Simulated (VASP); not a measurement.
# BeAlPTe: band offset of AlP and BeTe

BeAlPTe, interface, 32 atoms in the cell. PBE, superlattice band alignment; PAW potentials Al, Be, P, Te (PBE set).

Materials: AlP, BeTe; Interface: (110); Units of each material: 4.

## Input

INCAR.step1:
```
ALGO = Normal ; EDIFF = 1E-7
EDIFFG = -0.005 ; ENCUT = 390
IBRION = 2 ; ISIF = 3
ISMEAR = 0 ; KPAR = 4
LASPH = True ; LCHARG = False
LREAL = False ; LWAVE = False
NELM = 100 ; NSW = 30
PREC = Accurate ; SIGMA = 0.05
```

INCAR.step2:
```
ALGO = Normal ; EDIFF = 1E-6
ENCUT = 320 ; ISMEAR = 0
KPAR = 4 ; LASPH = True
LCHARG = False ; LREAL = False
LVHAR = True ; LWAVE = False
NELM = 100 ; PREC = Accurate
SIGMA = 0.05
```

INCAR.step3, as INCAR.step2 but for:
```
- ENCUT = 320
- LVHAR = True
+ EDIFFG = -0.01
+ ENCUT = 380
+ IBRION = 2
+ ISIF = 3
+ LATTICE_CONSTRAINTS = .FALSE. .FALSE. .TRUE.
+ NSW = 30
```

INCAR.step5:
```
AEXX = 0.25 ; ALGO = Normal
EDIFF = 1E-5 ; ENCUT = 320
GGA = PE ; HFSCREEN = 0.2
ISMEAR = 0 ; KPAR = 4
LASPH = True ; LCHARG = False
LHFCALC = True ; LREAL = False
LVHAR = True ; LWAVE = False
NELM = 100 ; PREC = Accurate
PRECFOCK = Fast ; SIGMA = 0.05
```

INCAR.step7:
```
ALGO = Normal ; EDIFF = 1E-6
EDIFFG = -0.04 ; ENCUT = 320
IBRION = 2 ; ISIF = 2
ISMEAR = 0 ; KPAR = 4
LASPH = True ; LCHARG = False
LREAL = False ; LVHAR = True
LWAVE = False ; NCORE = 2
NELM = 100 ; NSW = 50
POTIM = 0.3 ; PREC = Accurate
SIGMA = 0.05
```

KPOINTS.step1:
```
k-points
0
Gamma
  7 7 7
```

KPOINTS.step2:
```
k-points
0
Gamma
  4 6 6
```

KPOINTS.step6:
```
k-points
0
Gamma
  4 6 4
```

KPOINTS.step7:
```
k-points
0
Gamma
  4 6 1
```

POSCAR.step1:
```
AlP
1.0
    0.0000000000      2.7255000000      2.7255000000
    2.7255000000      0.0000000000      2.7255000000
    2.7255000000      2.7255000000      0.0000000000
P Al
1 1
Direct
    0.2500000000      0.2500000000      0.2500000000
    0.0000000000      0.0000000000      0.0000000000
```

POSCAR.step2:
```
AlP
1.0
    5.5057353283      0.0000000000      0.0000000000
    0.0000000000      3.8931427861      0.0000000000
    0.0000000000      0.0000000000      3.8931427861
P Al
2 2
Direct
    0.7500000000      0.5000000000      0.0000000000
    0.2500000000      0.0000000000      0.5000000000
    0.0000000000      0.0000000000      0.0000000000
    0.5000000000      0.5000000000      0.5000000000
```

POSCAR.step3:
```
BeTe
1.0
    5.5057353283      0.0000000000      0.0000000000
    0.0000000000      3.8931427861      0.0000000000
    0.0000000000      0.0000000000      3.9662824339
Te Be
2 2
Direct
    0.7500000000      0.5000000000      0.0000000000
    0.2500000000      0.0000000000      0.5000000000
    0.0000000000      0.0000000000      0.0000000000
    0.5000000000      0.5000000000      0.5000000000
```

POSCAR.step4:
```
BeTe
1.0
    5.5057353283      0.0000000000      0.0000000000
    0.0000000000      3.8931427861      0.0000000000
    0.0000000000      0.0000000000      4.0727853063
Te Be
2 2
Direct
    0.7469114990      0.5000000000      0.0000000000
    0.2469114990      0.0000000000      0.5000000000
    0.0030885010      0.0000000000      0.0000000000
    0.5030885010      0.5000000000      0.5000000000
```

POSCAR.step7:
```
BeAlTeP
1.0
    5.5057353283      0.0000000000      0.0000000000
    0.0000000000      3.8931427861      0.0000000000
    0.0000000000      0.0000000000     31.8637123696
P Al Te Be
8 8 8 8
Direct
    0.7500000000      0.5000000000      0.0000000000
    0.2500000000      0.0000000000      0.0610905400
    0.7500000000      0.5000000000      0.1221810800
    0.2500000000      0.0000000000      0.1832716200
    0.7500000000      0.5000000000      0.2443621600
    0.2500000000      0.0000000000      0.3054527000
    0.7500000000      0.5000000000      0.3665432400
    0.2500000000      0.0000000000      0.4276337800
    0.0000000000      0.0000000000      0.0000000000
    0.5000000000      0.5000000000      0.0610905400
    0.0000000000      0.0000000000      0.1221810800
    0.5000000000      0.5000000000      0.1832716200
    0.0000000000      0.0000000000      0.2443621600
    0.5000000000      0.5000000000      0.3054527000
    0.0000000000      0.0000000000      0.3665432400
    0.5000000000      0.5000000000      0.4276337800
    0.7469114990      0.5000000000      0.4887243190
    0.2469114990      0.0000000000      0.5526337800
    0.7469114990      0.5000000000      0.6165432400
    0.2469114990      0.0000000000      0.6804527000
    0.7469114990      0.5000000000      0.7443621600
    0.2469114990      0.0000000000      0.8082716200
    0.7469114990      0.5000000000      0.8721810800
    0.2469114990      0.0000000000      0.9360905400
    0.0030885010      0.0000000000      0.4887243190
    0.5030885010      0.5000000000      0.5526337800
    0.0030885010      0.0000000000      0.6165432400
    0.5030885010      0.5000000000      0.6804527000
    0.0030885010      0.0000000000      0.7443621600
    0.5030885010      0.5000000000      0.8082716200
    0.0030885010      0.0000000000      0.8721810800
    0.5030885010      0.5000000000      0.9360905400
```

Commands (each step's output is kept before the next begins):
```
cat potpaw_PBE.64/P/POTCAR potpaw_PBE.64/Al/POTCAR > POTCAR
cp INCAR.step1 INCAR
cp KPOINTS.step1 KPOINTS
cp POSCAR.step1 POSCAR
mpirun -np 8 vasp_std > vasp.out
rm WAVECAR CHG
cp INCAR.step2 INCAR
cp KPOINTS.step2 KPOINTS
cp POSCAR.step2 POSCAR
mpirun -np 8 vasp_std > vasp.out
cat potpaw_PBE.64/Te/POTCAR potpaw_PBE.64/Be/POTCAR > POTCAR
rm WAVECAR CHG
cp INCAR.step3 INCAR
cp POSCAR.step3 POSCAR
mpirun -np 8 vasp_std > vasp.out
rm WAVECAR CHG
cp INCAR.step2 INCAR
cp POSCAR.step4 POSCAR
mpirun -np 8 vasp_std > vasp.out
cat potpaw_PBE.64/P/POTCAR potpaw_PBE.64/Al/POTCAR > POTCAR
rm WAVECAR CHG
cp INCAR.step5 INCAR
cp POSCAR.step2 POSCAR
mpirun -np 8 vasp_std > vasp.out
cat potpaw_PBE.64/Te/POTCAR potpaw_PBE.64/Be/POTCAR > POTCAR
rm WAVECAR CHG
cp KPOINTS.step6 KPOINTS
cp POSCAR.step4 POSCAR
mpirun -np 8 vasp_std > vasp.out
cat potpaw_PBE.64/P/POTCAR potpaw_PBE.64/Al/POTCAR potpaw_PBE.64/Te/POTCAR potpaw_PBE.64/Be/POTCAR > POTCAR
rm WAVECAR CHG
cp INCAR.step7 INCAR
cp KPOINTS.step7 KPOINTS
cp POSCAR.step7 POSCAR
mpirun -np 8 vasp_std > vasp.out
```

## Result

- Valence offset, second less first (eV): 0.77
- Conduction offset, second less first (eV): 0.69
- Valence offset by core potentials (eV): 0.73
- Valence offset with HSE06 edges (eV): 0.78
- Conduction offset with HSE06 edges (eV): 0.66
- Type: II
- Second's layer height over the first's: 1.046

AlP and BeTe:

| Quantity | AlP | BeTe |
|---|---|---|
| Gap (eV) | 1.63 | 1.55 |
| Gap under HSE06 (eV) | 2.33 | 2.21 |

Limits: the second material is strained onto the first one's lattice, and spin-orbit coupling is left out.

VASP 6.6.1 took 2252 s on 8 cores (AMD EPYC 7R43 (Zen 3)), a shared host.
